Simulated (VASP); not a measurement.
Here is the system:

```
MoTe2
1.0
    3.49697     0.00000     0.00000
   -1.74849     3.02847     0.00000
    0.00000     0.00000    25.97322
Te Mo
4 2
Direct
  0.33333   0.66667   0.43883
  0.33333   0.66667   0.29879
  0.66667   0.33333   0.70121
  0.66667   0.33333   0.56117
  0.66667   0.33333   0.36879
  0.33333   0.66667   0.63121
```

Method: PBE GGA with D3 dispersion (Becke-Johnson damping), VASP's PBE PAW potentials (set 64) (plane waves; VASP). Numerical set-up: PREC = Normal, 400 eV cut-off, 12×12×1 Γ-centred mesh, Gaussian smearing of 0.050 eV, potentials Te Mo_sv.

**Question.** What does the run give for the energy per atom (σ→0)?

**Answer.** 
```
Quantity                       Result
---------------------  --------------
energy per atom (σ→0)  -6.469 eV/atom
```

Only differences to runs with the same potentials and settings are physical.

The cell is a sheet with vacuum, built from MoTe2 (2H layered).
